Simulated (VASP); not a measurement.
## The low-index faces of Sc

How do surface energy, work function and relaxation of Sc depend on the face?

Main program and level: VASP 6.6.1; PBE; plane waves and PAW (Sc_sv).

**1. The structure**

Symmetry: P6_3/mmc, No. 194, hexagonal system. The conventional cell has a = 3.310 Å, b = 3.310 Å, c = 5.276 Å, α = 90.00°, β = 90.00°, γ = 120.00°. Sc has 12 Sc at 3.26 to 3.31 Å nearest.

**2. The bulk reference, job relaxation, k-mesh 13×13×8**

The bulk crystal is relaxed first, so that the slabs are cut at this functional's lattice.

File INCAR:

```
SYSTEM = Sc
PREC = Accurate
ENCUT = 420
EDIFF = 1E-06
NELM = 120
ISMEAR = 1
SIGMA = 0.15
LREAL = .FALSE.
ALGO = Normal
GGA = PE
NBANDS = 17
LASPH = .TRUE.
LORBIT = 11
LWAVE = .FALSE.
LCHARG = .FALSE.
KPAR = 4
IBRION = 2
NSW = 30
ISIF = 3
EDIFFG = -0.01
POTIM = 0.4
```

File POSCAR:

```
Sc
1.0
    3.3100000000      0.0000000000      0.0000000000
   -1.6550000000      2.8665440865      0.0000000000
    0.0000000000      0.0000000000      5.2761400000
Sc
2
Direct
    0.0000000000      0.0000000000      0.0000000000
    0.3333333333      0.6666666667      0.5000000000
```

File KPOINTS:

```
Automatic mesh
0
Gamma
13 13 8
0 0 0
```

The projector-augmented-wave data sets are Sc_sv (PBE family, release 64).

Launch:

```bash
mpirun -np 4 vasp_std
```

Output:

```text
[banner, memory and clock lines left out]
running    4 mpi-ranks, on    1 nodes
 distrk:  each k-point on    1 cores,    4 groups
 distr:  one band on    1 cores,    1 groups

 POSCAR found type information on POSCAR Sc
 POSCAR found :  1 types and       2 ions
 LDA part: xc-table for (Slater+PW92), standard interpolation
 POSCAR, INCAR and KPOINTS ok, starting setup
 FFT: planning ... GRIDC
 FFT: planning ... GRID_SOFT
 FFT: planning ... GRID
 WAVECAR not read
 entering main loop
       N       E                     dE             d eps       ncg     rms          rms(c)
DAV:   1     0.263977149380E+03    0.26398E+03   -0.94393E+03  3578   0.115E+03
DAV:   2    -0.106552995044E+01   -0.26504E+03   -0.26183E+03  4202   0.545E+02
DAV:   3    -0.137170246444E+02   -0.12651E+02   -0.12231E+02  5786   0.129E+02
DAV:   4    -0.139136557359E+02   -0.19663E+00   -0.19603E+00  5186   0.155E+01
DAV:   5    -0.139174454135E+02   -0.37897E-02   -0.37891E-02  6028   0.211E+00    0.748E+00
DAV:   6    -0.126582027818E+02    0.12592E+01   -0.29314E+00  4604   0.196E+01    0.223E+00
DAV:   7    -0.125018938159E+02    0.15631E+00   -0.71272E-01  4714   0.876E+00    0.881E-01
DAV:   8    -0.124920923307E+02    0.98015E-02   -0.33084E-02  4910   0.239E+00    0.264E-01
DAV:   9    -0.124902805606E+02    0.18118E-02   -0.98739E-03  4842   0.107E+00    0.213E-02
DAV:  10    -0.124902977185E+02   -0.17158E-04   -0.12747E-04  5869   0.156E-01    0.908E-03
DAV:  11    -0.124902915292E+02    0.61893E-05   -0.40233E-06  4391   0.227E-02    0.237E-03
DAV:  12    -0.124902941208E+02   -0.25916E-05   -0.50409E-07  3396   0.929E-03    0.101E-03
DAV:  13    -0.124902939324E+02    0.18838E-06   -0.68649E-08  2745   0.461E-03
   1 F= -.12490294E+02 E0= -.12489307E+02  d E =-.124903E+02
 curvature:   0.00 expect dE= 0.000E+00 dE for cont linesearch  0.000E+00
 trial: gam= 0.00000 g(F)=  0.709E-48 g(S)=  0.777E-02 ort = 0.000E+00 (trialstep = 0.100E+01)
 search vector abs. value=  0.777E-02
 bond charge predicted
       N       E                     dE             d eps       ncg     rms          rms(c)
DAV:   1    -0.125483077199E+02   -0.58014E-01   -0.20972E+00  5014   0.261E+01    0.159E+00
DAV:   2    -0.125016504600E+02    0.46657E-01   -0.17316E-01  4811   0.564E+00    0.556E-01
DAV:   3    -0.124959162442E+02    0.57342E-02   -0.20391E-02  5858   0.180E+00    0.223E-01
DAV:   4    -0.124954887402E+02    0.42750E-03   -0.14831E-03  6837   0.450E-01    0.309E-02
DAV:   5    -0.124954875879E+02    0.11523E-05   -0.64292E-05  4844   0.954E-02    0.117E-02
DAV:   6    -0.124954866230E+02    0.96498E-06   -0.88124E-06  6041   0.472E-02
   2 F= -.12495487E+02 E0= -.12494476E+02  d E =-.519269E-02
[...]
3 F= -.12496113E+02 E0= -.12495077E+02  d E =-.581948E-02
[...]
4 F= -.12496952E+02 E0= -.12495871E+02  d E =-.838368E-03
 trial-energy change:   -0.000838  1 .order   -0.000846   -0.001309   -0.000382
 step:   1.5865(harm=  1.5540)  dis= 0.00000  next Energy=   -12.497036 (dE=-0.922E-03)
 bond charge predicted
       N       E                     dE             d eps       ncg     rms          rms(c)
DAV:   1    -0.124979428731E+02   -0.99205E-03   -0.68197E-02  4495   0.515E+00    0.232E-01
DAV:   2    -0.124972779413E+02    0.66493E-03   -0.68338E-03  5419   0.136E+00    0.111E-01
DAV:   3    -0.124970369202E+02    0.24102E-03   -0.79402E-04  6305   0.356E-01    0.361E-02
DAV:   4    -0.124970241583E+02    0.12762E-04   -0.63193E-05  5569   0.943E-02    0.126E-02
DAV:   5    -0.124970229009E+02    0.12574E-05   -0.55177E-06  4686   0.311E-02    0.417E-03
DAV:   6    -0.124970234853E+02   -0.58441E-06   -0.73923E-07  2463   0.151E-02
   5 F= -.12497023E+02 E0= -.12495934E+02  d E =-.910070E-03
 curvature:  -0.91 expect dE=-0.947E-06 dE for cont linesearch -0.110E-06
 trial: gam=-0.00128 g(F)=  0.338E-47 g(S)=  0.104E-05 ort =-0.130E-04 (trialstep = 0.120E+01)
 search vector abs. value=  0.108E-05
 reached required accuracy - stopping structural energy minimisation
```

Elapsed: 29 s, on 4 MPI ranks of AMD EPYC 9R45, shared host; peak memory 0.68 GiB; 1.7 min of CPU time.

The logs omit lines about the potential files and the build; timing stands in the text.

OUTCAR, selected parts (step 2):

```text
ion  position               nearest neighbor table
   1  0.000  0.000  0.000-   2 3.26   2 3.26   2 3.26   2 3.26   2 3.26   2 3.26
   2  0.333  0.667  0.500-   1 3.26   1 3.26   1 3.26   1 3.26   1 3.26   1 3.26

  LATTYP: Found a hexagonal cell.
 ALAT       =     3.3100000000
 C/A-ratio  =     1.5940000000

 Subroutine GETGRP returns: Found 24 space group operations
 (whereof 12 operations were pure point group operations)

The static configuration has the point symmetry D_3h.
 The point group associated with its full space group is D_6h.

 Found    105 irreducible k-points:

   k-points           NKPTS =    105   k-points in BZ     NKDIM =    105   number of bands    NBANDS=     17

   dimension x,y,z NGX =    24 NGY =   24 NGZ =   36
   dimension x,y,z NGXF=    48 NGYF=   48 NGZF=   72

   ENCUT  =  420.0 eV  30.87 Ry    5.56 a.u.   5.53  5.53  8.82*2*pi/ulx,y,z

   NELECT =      22.0000    total number of electrons

 k-points in reciprocal lattice and weights: Automatic mesh
   0.00000000  0.00000000  0.00000000       0.001
   0.07692308  0.00000000  0.00000000       0.004
   0.15384615  0.00000000  0.00000000       0.004
   0.23076923  0.00000000  0.00000000       0.004
   0.30769231  0.00000000  0.00000000       0.004
   0.38461538  0.00000000  0.00000000       0.004
   0.46153846  0.00000000  0.00000000       0.004
   0.07692308  0.07692308  0.00000000       0.004
   0.15384615  0.07692308  0.00000000       0.009
[...]
0.38461538  0.23076923  0.50000000       0.004
   0.30769231  0.30769231  0.50000000       0.004

 average (electrostatic) potential at core
       1 -47.2482       2 -47.2482

 E-fermi :   3.6836

 k-point     1 :       0.0000    0.0000    0.0000
  band No.  band energies     occupation
    ...
      6     -24.1536      2.00000
      7     -24.1536      2.00000
      8     -24.1223      2.00000
      9      -1.4454      2.00000
     10       2.0541      2.00000
     11       4.3165     -0.00000
     12       5.2732     -0.00000
     13       5.2732     -0.00000
     14       5.5491     -0.00000
     15       5.7264     -0.00000
    ...

 k-point     2 :       0.0769    0.0000    0.0000
  band No.  band energies     occupation
    ...
      6     -24.1690      2.00000
      7     -24.1554      2.00000
      8     -24.1260      2.00000
      9      -1.3167      2.00000
     10       2.1604      2.00000
     11       4.1994     -0.00001
     12       5.0440     -0.00000
     13       5.3664     -0.00000
     14       5.6385     -0.00000
     15       5.7203     -0.00000
    ...

 k-point     3 :       0.1538    0.0000    0.0000
  band No.  band energies     occupation
    ...
      6     -24.2109      2.00000
      7     -24.1608      2.00000
      8     -24.1372      2.00000
      9      -0.9413      2.00000
     10       2.4499      2.00000
     11       3.9214     -0.04748
     12       4.6449     -0.00000
     13       5.4363     -0.00000
     14       5.6379     -0.00000
     15       5.6795     -0.00000
    ...

  Total        0.0009248      0.0009248      0.0072262      0.0000000      0.0000000     -0.0000000
  in kB        0.0300843      0.0300843      0.2350758      0.0000000      0.0000000     -0.0000000
  external PRESSURE =       0.0984148 kB  Pullay stress =       0.0000000 kB

  energy-cutoff  :      420.00
  volume of cell :       49.25
      direct lattice vectors                 reciprocal lattice vectors
     3.320208795  0.000000000  0.000000000     0.301185878  0.173889748  0.000000000
    -1.660104398  2.875385163 -0.000000000     0.000000000  0.347779495 -0.000000000
    -0.000000000  0.000000000  5.158856915    -0.000000000  0.000000000  0.193841391

 POSITION                                       TOTAL-FORCE (eV/Angst)
 -----------------------------------------------------------------------------------
      0.00000      0.00000      0.00000         0.000000     -0.000000     -0.000000
     -0.00000      1.91692      2.57943        -0.000000      0.000000      0.000000
 -----------------------------------------------------------------------------------
    total drift:                                0.000000     -0.000000     -0.000000

  FREE ENERGIE OF THE ION-ELECTRON SYSTEM (eV)
  ---------------------------------------------------
  free  energy   TOTEN  =       -12.4970234853 eV

  energy  without entropy=      -12.4937562888  energy(sigma->0) =      -12.49593442

 reached required accuracy - stopping structural energy minimisation

 total charge
# of ion       s       p       d       tot
------------------------------------------
    1        2.274   6.103   1.003   9.380
    2        2.274   6.103   1.003   9.380
--------------------------------------------------
tot          4.549  12.205   2.005  18.759

[... 3 further parts left out ...]
```

CONTCAR:

```
Sc
   1.00000000000000
     3.3202087952980670    0.0000000000000000    0.0000000000000000
    -1.6601043976490335    2.8753851625699176   -0.0000000000000000
    -0.0000000000000000    0.0000000000000000    5.1588569145525849
  Sc
     2
Direct
     0.0000000000000000    0.0000000000000000    0.0000000000000000
     0.3333333332999970    0.6666666667000030    0.5000000000000000
```

The run keeps the 24 symmetry operations of its start, so it cannot find a distortion of lower symmetry.

Step by step:

```
step  energy less that of the first step (eV)  largest force (eV/Å)  pressure (GPa)  volume (Å³)
   1                                   0.0000                0.0000           -0.81        50.06
   2                                  -0.0052                0.0000           -0.05        49.33
   3                                  -0.0058                0.0000            0.36        48.96
   4                                  -0.0067                0.0000            0.11        49.16
   5                                  -0.0067                0.0000            0.01        49.25
```

| conventional cell, symmetrised | before | after | change |
| --- | --- | --- | --- |
| a (Å) | 3.310 | 3.320 | +0.3 % |
| b (Å) | 3.310 | 3.320 | +0.3 % |
| c (Å) | 5.276 | 5.159 | -2.2 % |
| volume (Å³/atom) | 25.03 | 24.63 | -1.6 % |

Final coordinates:

```xyz
2
Lattice="3.3202 0.0000 0.0000 -1.6601 2.8754 0.0000 0.0000 0.0000 5.1589" Properties=species:S:1:pos:R:3 pbc="T T T"
Sc    0.0000    0.0000    0.0000
Sc    0.0000    1.9169    2.5794
```

This step gave:

* electronic cycles: 37
* electrons: 22
* free energy (TOTEN): -12.50 eV
* energy at zero smearing: -12.50 eV
* Fermi energy: 3.684 eV
* metallic: yes

The run ended after 5 ionic steps, 0.007 eV below its first step, once forces and stress met EDIFFG = -0.01.

Energy at zero smearing: -12.49593 eV.

**3. The bulk reference, job self-consistent run, k-mesh 16×16×9**

File INCAR:

```
SYSTEM = Sc
PREC = Normal
ENCUT = 320
EDIFF = 1E-06
NELM = 120
ISMEAR = 1
SIGMA = 0.15
LREAL = .FALSE.
ALGO = Fast
GGA = PE
NBANDS = 17
LASPH = .TRUE.
LORBIT = 11
LWAVE = .FALSE.
LCHARG = .FALSE.
KPAR = 4
```

File POSCAR:

```
Sc
1.0
    3.3202087953      0.0000000000      0.0000000000
   -1.6601043976      2.8753851626      0.0000000000
    0.0000000000      0.0000000000      5.1588569146
Sc
2
Direct
    0.0000000000      0.0000000000      0.0000000000
    0.3333333333      0.6666666667      0.5000000000
```

File KPOINTS:

```
Automatic mesh
0
Gamma
16 16 9
0 0 0
```

Launch:

```bash
mpirun -np 4 vasp_std
```

Output:

```text
[... set-up lines as in an earlier step ...]
 entering main loop
       N       E                     dE             d eps       ncg     rms          rms(c)
DAV:   1     0.213600039824E+03    0.21360E+03   -0.85571E+03  5236   0.954E+02
DAV:   2    -0.595849180534E+01   -0.21956E+03   -0.21760E+03  6068   0.514E+02
DAV:   3    -0.137693575853E+02   -0.78109E+01   -0.75468E+01  8367   0.974E+01
DAV:   4    -0.138834317102E+02   -0.11407E+00   -0.11314E+00  7402   0.112E+01
DAV:   5    -0.138856463389E+02   -0.22146E-02   -0.22127E-02  8707   0.150E+00    0.755E+00
RMM:   6    -0.125850647179E+02    0.13006E+01   -0.18443E+00  5282   0.181E+01    0.261E+00
RMM:   7    -0.125149766075E+02    0.70088E-01   -0.34090E+00  6671   0.141E+01    0.143E+00
RMM:   8    -0.124876337430E+02    0.27343E-01   -0.20709E-01  5524   0.540E+00    0.531E-01
RMM:   9    -0.124945661326E+02   -0.69324E-02   -0.11669E-01  7194   0.207E+00    0.129E-01
RMM:  10    -0.124959407876E+02   -0.13747E-02   -0.19950E-02  7420   0.805E-01    0.574E-02
RMM:  11    -0.124963020398E+02   -0.36125E-03   -0.47554E-03  7640   0.452E-01    0.302E-02
RMM:  12    -0.124964363013E+02   -0.13426E-03   -0.14140E-03  8363   0.196E-01    0.636E-03
RMM:  13    -0.124964797848E+02   -0.43483E-04   -0.37264E-04  7564   0.875E-02    0.987E-03
RMM:  14    -0.124964787676E+02    0.10172E-05   -0.73721E-05  6838   0.514E-02    0.316E-03
RMM:  15    -0.124964816613E+02   -0.28937E-05   -0.24856E-05  6328   0.281E-02    0.184E-03
RMM:  16    -0.124964814830E+02    0.17829E-06   -0.61780E-06  5802   0.204E-02
   1 F= -.12496481E+02 E0= -.12495993E+02  d E =-.146547E-02
```

Wall time 7.2 s (4 MPI ranks); peak memory 0.51 GiB.

From OUTCAR (step 3):

```text
  LATTYP: Found a hexagonal cell.
 ALAT       =     3.3202087953
 C/A-ratio  =     1.5537748475

 Found    150 irreducible k-points:

   k-points           NKPTS =    150   k-points in BZ     NKDIM =    150   number of bands    NBANDS=     17

   dimension x,y,z NGX =    16 NGY =   16 NGZ =   24
   dimension x,y,z NGXF=    32 NGYF=   32 NGZF=   48

   ENCUT  =  320.0 eV  23.52 Ry    4.85 a.u.   4.84  4.84  7.52*2*pi/ulx,y,z

   NELECT =      22.0000    total number of electrons

 E-fermi :   3.6870

 k-point     1 :       0.0000    0.0000    0.0000
  band No.  band energies     occupation
    ...
      6     -24.1522      2.00000
      7     -24.1522      2.00000
      8     -24.1203      2.00000
      9      -1.4443      2.00000
     10       2.0563      2.00000
     11       4.3188     -0.00000
     12       5.2759     -0.00000
     13       5.2759     -0.00000
     14       5.5518     -0.00000
     15       5.7289     -0.00000
    ...

 k-point     2 :       0.0625    0.0000    0.0000
  band No.  band energies     occupation
    ...
      6     -24.1625      2.00000
      7     -24.1534      2.00000
      8     -24.1228      2.00000
      9      -1.3592      2.00000
     10       2.1271      2.00000
     11       4.2399     -0.00000
     12       5.1101     -0.00000
     13       5.3375     -0.00000
     14       5.6577     -0.00000
     15       5.6909     -0.00000
    ...

  Total       -0.1293204     -0.1293204     -0.1311253     -0.0000000      0.0000000     -0.0000000
  in kB       -4.2069049     -4.2069049     -4.2656188     -0.0000000      0.0000000     -0.0000000
  external PRESSURE =      -4.2264762 kB  Pullay stress =       0.0000000 kB

  energy-cutoff  :      320.00
  volume of cell :       49.25
      direct lattice vectors                 reciprocal lattice vectors
     3.320208795  0.000000000  0.000000000     0.301185878  0.173889748  0.000000000
    -1.660104398  2.875385163  0.000000000     0.000000000  0.347779495  0.000000000
     0.000000000  0.000000000  5.158856915     0.000000000  0.000000000  0.193841391

 POSITION                                       TOTAL-FORCE (eV/Angst)
 -----------------------------------------------------------------------------------
      0.00000      0.00000      0.00000         0.000000     -0.000000      0.000000
     -0.00000      1.91692      2.57943         0.000000      0.000000      0.000000
 -----------------------------------------------------------------------------------
    total drift:                                0.000000     -0.000000     -0.000000

  FREE ENERGIE OF THE ION-ELECTRON SYSTEM (eV)
  ---------------------------------------------------
  free  energy   TOTEN  =       -12.4964814830 eV

  energy  without entropy=      -12.4950160088  energy(sigma->0) =      -12.49599299

 total charge
# of ion       s       p       d       tot
------------------------------------------
    1        2.274   6.103   1.001   9.379
    2        2.274   6.103   1.001   9.379
--------------------------------------------------
tot          4.549  12.206   2.002  18.757

[... 2 parts as in an earlier step ...]

[... 7 further parts left out ...]
```

Numbers from this step:

- electronic cycles: 16
- Fermi energy: 3.687 eV

Energy at zero smearing: -12.49599 eV.

The run ends at a pressure of -0.42 GPa.

[end of part 1 of 5]

[Lines on the potential files, build, host, timing and source positions are cut from VASP's logs without a mark.]

[Logs are printed without paths, hosts, clocks, repeated set-up lines and the standing remarks that a program may print on its own settings, such as how far it seeks lower states.]

[Hosts, paths, dates, database ids (printed as entryN), source tags and the programs' standing remarks are cut or masked in the printed files.]

[Runs that stopped without an error message from VASP are left out.]

[In band tables of VASP the shares of atoms and orbitals are scaled to a sum of 1 inside the atoms' spheres.]
